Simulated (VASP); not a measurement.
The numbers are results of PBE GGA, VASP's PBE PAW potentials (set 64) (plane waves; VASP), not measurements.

VASP input:

File POSCAR:
```
KCl
1
    0.0000000000     2.8911357610     2.8911357610
    2.8911357610     0.0000000000     2.8911357610
    2.8911357610     2.8911357610     0.0000000000
K Cl
1 1
Direct
  0.0000000000   0.0000000000   0.0000000000
  0.5000000000   0.5000000000   0.5000000000
```

File KPOINTS:
```
kpoints
0
gamma
 8 8 8
0 0 0
```

### INCAR
```
! general
SYSTEM  = KCl
PREC    = Accurate
ENCUT   = 500
LREAL   = F   ! projection in real space or not
LASPH   = T   ! aspherical one-centre terms

! electronic loop
EDIFF   = 1E-6
NELM    = 100
ALGO    = Normal   ! blocked Davidson

! smearing
ISMEAR  = 0   ! Gaussian
SIGMA   = 0.05

! functional
GGA     = PE

! ions
IBRION  = 2   ! conjugate gradients
NSW     = 40   ! most ionic steps
ISIF    = 3
EDIFFG  = -0.02
PSTRESS = 100   ! kbar

! output
LWAVE   = F
LCHARG  = F
```

POTCAR, in this order: K_sv Cl (PBE.64 set). Program: vasp_std.

Output of the run:

File OSZICAR:
```
       N       E                     dE             d eps       ncg     rms          rms(c)
DAV:   1     0.106400781658E+03    0.10640E+03   -0.74980E+03   696   0.120E+03
DAV:   2    -0.153418609073E+00   -0.10655E+03   -0.10047E+03   836   0.287E+02
DAV:   3    -0.644632752300E+01   -0.62929E+01   -0.62590E+01   908   0.641E+01
DAV:   4    -0.666943007792E+01   -0.22310E+00   -0.22295E+00  1208   0.114E+01
DAV:   5    -0.667068641320E+01   -0.12563E-02   -0.12563E-02   892   0.966E-01    0.544E+00
DAV:   6    -0.641615796107E+01    0.25453E+00   -0.48638E-01   832   0.443E+00    0.425E+00
DAV:   7    -0.640476543808E+01    0.11393E-01   -0.14955E-01   900   0.257E+00    0.220E+00
DAV:   8    -0.641420152506E+01   -0.94361E-02   -0.19959E-02   908   0.134E+00    0.281E-01
DAV:   9    -0.641433525783E+01   -0.13373E-03   -0.53841E-04   936   0.181E-01    0.118E-01
DAV:  10    -0.641485830058E+01   -0.52304E-03   -0.68373E-04   796   0.201E-01    0.400E-02
DAV:  11    -0.641486023430E+01   -0.19337E-05   -0.15357E-05   952   0.371E-02    0.949E-03
DAV:  12    -0.641486228785E+01   -0.20535E-05   -0.53146E-06   844   0.199E-02    0.573E-03
DAV:  13    -0.641486238582E+01   -0.97973E-07   -0.91886E-07   672   0.886E-03
   1 F= -.33982128E+01 E0= -.33982128E+01  d E =-.339821E+01
```

OUTCAR:
```
------------------------ aborting loop because EDIFF is reached ----------------------------------------
  FORCE on cell =-STRESS in cart. coord.  units (eV):
  Direction    XX          YY          ZZ          XY          YZ          ZX
  --------------------------------------------------------------------------------------
  Total        3.0156447      3.0156447      3.0156447     -0.0000000     -0.0000000      0.0000000
  in kB       99.9666879     99.9666879     99.9666879     -0.0000000     -0.0000000      0.0000000
  external PRESSURE =      -0.0333121 kB  Pullay stress =     100.0000000 kB
  volume of cell :       48.33
      direct lattice vectors                 reciprocal lattice vectors
     0.000000000  2.891135761  2.891135761    -0.172942415  0.172942415  0.172942415
     2.891135761  0.000000000  2.891135761     0.172942415 -0.172942415  0.172942415
     2.891135761  2.891135761  0.000000000     0.172942415  0.172942415 -0.172942415
  FREE ENERGIE OF THE ION-ELECTRON SYSTEM (eV)
  ---------------------------------------------------
  free  energy   TOTEN  =        -6.4148623858 eV

  energy  without entropy=       -6.4148623858  energy(sigma->0) =       -6.41486239
  enthalpy is  TOTEN    =        -3.3982127677 eV   P V=        3.0166496181

 reached required accuracy - stopping structural energy minimisation
```
(Selected blocks of OUTCAR.)

The compound is KCl in the rock salt structure. It was relaxed first under an external pressure of 10 GPa. Real KCl has the CsCl structure at this pressure; the run stays in rock salt because the relaxation keeps the symmetry of the start.
